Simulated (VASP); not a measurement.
The cell holds one Pb (fcc) (111) slab, with vacuum along c, ions free to move until forces fall under 0.03 eV/Å, no reconstruction beyond this cell, dipole correction on.

Given:

```xyz
5
Lattice="3.5561 0.0000 0.0000 -1.7781 3.0797 0.0000 0.0000 0.0000 29.7576" Properties=species:S:1:pos:R:3 pbc="T T T"
Pb     1.7781     1.0266     9.1390
Pb     0.0000     2.0531    11.8866
Pb     0.0000     0.0000    14.8788
Pb     1.7781     1.0266    17.8710
Pb     0.0000     2.0531    20.6187
```

All values below come from PBE GGA, VASP's PBE PAW potentials (set 64) (plane waves; VASP). Settings: 400 eV cut-off, 9×9×1 Γ-centred mesh, first-order Methfessel-Paxton smearing of 0.10 eV, potentials Pb_d.

Slab and bulk use different k-meshes, so the surface energy is good to a few per cent at best. Unless said otherwise, spin-orbit coupling is left out, though it shifts the bands of the heavy elements here.

Predict its surface energy, work function, band gap (on the k-mesh).

| Property | Value |
|---|---|
| surface energy | 0.27 J/m² |
| work function | 3.71 eV |
| band gap (on the k-mesh) | none (metal, semimetal or under 0.01 eV) |

The cell is a thin slab with vacuum, built from Pb (fcc): (111) face.
